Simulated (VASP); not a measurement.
All values below come from PBE GGA, VASP's PBE PAW potentials (set 64) (plane waves; VASP 6.6.1).

VASP ran on this input.

### KPOINTS
```
Automatic mesh
0
Gamma
10 10 8
0 0 0
```

**INCAR**
```
ALGO  =  Normal
EDIFF  =  1E-7
EDIFFG  =  -0.01
ENCUT  =  600
GGA  =  PE
IBRION  =  2
ISIF  =  3
ISMEAR  =  1
LASPH  =  T
LCHARG  =  F
LMAXMIX  =  4
LREAL  =  F
LWAVE  =  F
NELM  =  100
NSW  =  40
PREC  =  Accurate
PSTRESS  =  300
SIGMA  =  0.1
SYSTEM  =  ZrB2
```

**POSCAR**
```
ZrB2
1
    1.5342817271    -2.6574544557    -0.0000000000
    1.5342817271     2.6574544557     0.0000000000
    0.0000000000     0.0000000000     3.4155640500
Zr B
1 2
Direct
  0.0000000000   0.0000000000   0.0000000000
  0.3333330000   0.6666670000   0.5000000000
  0.6666670000   0.3333330000   0.5000000000
```

POTCAR, in this order: Zr_sv B (PBE.64 set). Program: vasp_std.

Question: Estimate the energy per atom (σ→0, without the PV term) and band gap (on the k-mesh).

Answer: 
```yaml
energy per atom (σ→0): -794.9 kJ/mol of atoms
band gap (on the k-mesh): none (metal, semimetal or under 0.01 eV)
```

OSZICAR:
```
...
DAV:   7    -0.247162661611E+02    0.47084E-01   -0.10021E+00  2717   0.690E+00    0.375E+00
DAV:   8    -0.247195509271E+02   -0.32848E-02   -0.13309E-01  2162   0.355E+00    0.811E-01
DAV:   9    -0.247154493713E+02    0.41016E-02   -0.21461E-02  2233   0.130E+00    0.155E-01
DAV:  10    -0.247153723731E+02    0.76998E-04   -0.85635E-04  2236   0.281E-01    0.464E-02
DAV:  11    -0.247153777988E+02   -0.54257E-05   -0.31910E-05  2488   0.639E-02    0.177E-02
DAV:  12    -0.247153772803E+02    0.51854E-06   -0.36448E-06  2502   0.206E-02    0.344E-03
DAV:  13    -0.247153773499E+02   -0.69632E-07   -0.59592E-07  2364   0.675E-03
   1 F= -.19500140E+02 E0= -.19500051E+02  d E =-.195001E+02
```

The compound is ZrB2 in the AlB2 type structure. It was relaxed first under an external pressure of 30 GPa. With PSTRESS set, F and E0 in the last OSZICAR line include the PV term, while the energies in the DAV lines don't.
